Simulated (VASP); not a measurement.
All values below come from PBE GGA with spin-orbit coupling, VASP's PBE PAW potentials (set 64) (plane waves; VASP).

VASP input:

POSCAR:
```
MnAs
1
    1.8600000000    -3.2216140000     0.0000000000
    1.8600000000     3.2216140000     0.0000000000
    0.0000000000     0.0000000000     5.7000000000
Mn As
2 2
Direct
  0.0000000000   0.0000000000   0.5000000000
  0.0000000000   0.0000000000   0.0000000000
  0.3333330000   0.6666670000   0.2500000000
  0.6666670000   0.3333330000   0.7500000000
```

INCAR:
```
GGA_COMPAT  =  .FALSE.
SIGMA  =  0.05   # width (eV)
LMAXMIX  =  4   # l cut-off of mixed one-centre charges
ALGO  =  Normal
ISMEAR  =  0   # Gaussian
LCHARG  =  .FALSE.
LASPH  =  .TRUE.   # aspherical one-centre terms
GGA  =  PE   # PBE
LSORBIT  =  .TRUE.
MAGMOM  =  0.0 0.0 3.5 0.0 0.0 3.5 0.0 0.0 0.0 0.0 0.0 0.0
ISYM  =  0
ISIF  =  2   # forces and stress, cell fixed
NELM  =  100   # most electronic steps
PREC  =  Accurate
LORBIT  =  11
SYSTEM  =  MnAs
EDIFF  =  1E-6   # SCF stop (eV)
LWAVE  =  .FALSE.
LREAL  =  .FALSE.   # projection in real space or not
LNONCOLLINEAR  =  .TRUE.
ENCUT  =  300   # plane-wave cut-off (eV)
```

### KPOINTS
```
Automatic mesh
0
Gamma
5 5 3
0 0 0
```

POTCAR, in this order: Mn_pv As (PBE.64 set). Program: vasp_ncl.

At this cut-off the stress carries a Pulay error, which pulls relaxed volumes low.

**Question.** What does the run give for the energy per atom (σ→0), pressure, band gap (on the k-mesh)?

**Answer.** 
```yaml
energy per atom (σ→0): -7.062 eV/atom
band gap (on the k-mesh): none (metal, semimetal or under 0.01 eV)
pressure: -2.93 GPa
```

**OSZICAR**
```
...
DAV:  46    -0.282511346017E+02    0.65034E-06   -0.41391E-05  7248   0.320E-02    0.252E-03
DAV:  47    -0.282511340736E+02    0.52811E-06   -0.25174E-05  7248   0.261E-02    0.207E-03
DAV:  48    -0.282511340125E+02    0.61066E-07   -0.24130E-05  7284   0.252E-02    0.211E-03
DAV:  49    -0.282511336194E+02    0.39308E-06   -0.17997E-05  7236   0.218E-02    0.167E-03
DAV:  50    -0.282511333896E+02    0.22983E-06   -0.13874E-05  7244   0.188E-02    0.159E-03
DAV:  51    -0.282511332575E+02    0.13209E-06   -0.12095E-05  7284   0.175E-02    0.134E-03
DAV:  52    -0.282511329379E+02    0.31961E-06   -0.51527E-06  7304   0.118E-02
   1 F= -.28251133E+02 E0= -.28248348E+02  d E =-.556986E-02  mag=    -0.0001    -0.0002     6.5927
```

The structure is a typed MnAs crystal (P6_3/mmc). The cell was not relaxed at this level. The k-mesh is coarse (spacing up to 0.39 per Å, 2π included), so the numbers may not be converged in it. The run is one of a series of settings (GGA_COMPAT = .FALSE., ISPIN removed, ISYM = 0, LNONCOLLINEAR = .TRUE., LSORBIT = .TRUE., MAGMOM = 0.0 0.0 3.5 0.0 0.0 3.5 0.0 0.0 0.0 0.0 0.0 0.0, program vasp_ncl against the base run), some of them coarse on purpose.
